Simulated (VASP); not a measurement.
Input:

```xyz
6
Lattice="4.9729 2.8711 1.1053 -4.9729 2.8711 1.1053 0.0000 -5.7422 1.1053" Properties=species:S:1:pos:R:3 pbc="T T T"
Ni    -1.2698    -0.7331     3.0098
Ni     1.2698    -0.7331     3.0098
Ni     0.0000     1.4663     3.0098
Se     1.6845     0.9726     1.2877
Se    -1.6845     0.9726     1.2877
Se     0.0000    -1.9451     1.2877
```

Calculation: LDA (Ceperley-Alder, Perdew-Zunger), VASP's LDA PAW potentials (set 64) (plane waves; VASP). Run with 300 eV cut-off, 5×5×5 Γ-centred mesh, Fermi-Dirac smearing of 0.14 eV, potentials Ni Se.

At this cut-off the stress carries a Pulay error, which pulls relaxed volumes low.

**Question.** Give the stress tensor in GPa (positive for a compressed cell).

**Answer.** 
```
-6.91   0.00   0.00
 0.00  -6.91   0.00
 0.00   0.00  -6.16
```
The pressure is its mean diagonal, -6.66 GPa.

The structure comes from a computed database's NiSe entry (R3m); how it stands against other phases isn't given here. The cell was not relaxed at this level. The k-mesh is coarse (spacing up to 0.41 per Å, 2π included), so the numbers may not be converged in it. The run is not spin-polarised, so no magnetic state was tried.
